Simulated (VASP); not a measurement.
Consider the following.

```yaml
crystal:
  lattice:
    - [4.55600, 0.00000, 0.00000]
    - [0.00000, 4.55600, 0.00000]
    - [0.00000, 0.00000, 9.17600]
  atoms:
    - { symbol: Te, position: [0.00000, 0.00000, 0.00000] }
    - { symbol: Te, position: [0.50000, 0.50000, 0.00000] }
    - { symbol: Te, position: [0.50000, 0.00000, 0.63800] }
    - { symbol: Te, position: [0.00000, 0.50000, 0.36200] }
    - { symbol: La, position: [0.50000, 0.00000, 0.27500] }
    - { symbol: La, position: [0.00000, 0.50000, 0.72500] }
```

All values below come from PBEsol GGA, VASP's PBE PAW potentials (set 64) (plane waves; VASP). Run with 300 eV cut-off, 5×5×3 Γ-centred mesh, Fermi-Dirac smearing of 0.14 eV, potentials Te La.

At this cut-off the stress carries a Pulay error, which pulls relaxed volumes low.

### Question
Give the stress tensor in GPa (positive for a compressed cell).

### Answer

```
-2.14   0.00   0.00
 0.00  -2.14   0.00
 0.00   0.00  -1.81
```
The pressure is its mean diagonal, -2.03 GPa.

The structure comes from a measured LaTe2 entry of the Crystallography Open Database, whose conditions weren't checked. The cell was not relaxed at this level.
